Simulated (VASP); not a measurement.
Here is a VASP 6.6.1 calculation.

Contents of INCAR:

```
SYSTEM = Li
PREC     = Accurate       ! precision mode
ENCUT    = 520            ! plane-wave cutoff, eV
EDIFF    = 1E-6           ! SCF threshold, eV
ISMEAR   = -1             ! smearing method
SIGMA    = 0.1            ! smearing width, eV
LREAL    = .FALSE.        ! projectors in reciprocal space
LASPH    = .TRUE.         ! aspherical terms in the spheres
NELM     = 60             ! most SCF steps
ALGO     = Normal         ! electronic algorithm
ISIF     = 2              ! what is computed and relaxed
LWAVE    = .FALSE.        ! write WAVECAR
LCHARG   = .TRUE.         ! write CHGCAR
GGA      = B5             ! functional
ALDAX    = 1.0          
AGGAX    = 1.0          
AGGAC    = 1.0          
ALDAC    = 0.0          
LELF     = .TRUE.         ! ELF
LVHAR    = .TRUE.       
NBANDS   = 8              ! bands
```

KPOINTS

```
Automatic mesh
0
G
  14 14 14
  0 0 0
```

The input POSCAR:

```
Li
1.0
    0.0000000000      2.1551375396      2.1551375396
    2.1551375396      0.0000000000      2.1551375396
    2.1551375396      2.1551375396      0.0000000000
Li
1
Direct
    0.0000000000      0.0000000000      0.0000000000
```

Potentials or basis: VASP PAW PBE potentials, release 64 (Li_sv).

Run with:

```sh
$ cat potpaw_PBE.64/Li_sv/POTCAR > POTCAR
$ mpirun -np 1 vasp_std > vasp.out
```

Q: Predict the band gap on the k mesh.

A: Zero (an odd number of electrons rules out a gap without spin polarisation).

Time and hardware: the BLYP single point behind this took 6.4 s on one MPI rank of Intel Xeon Platinum 8488C (Sapphire Rapids). The host was shared, so the time is rough.
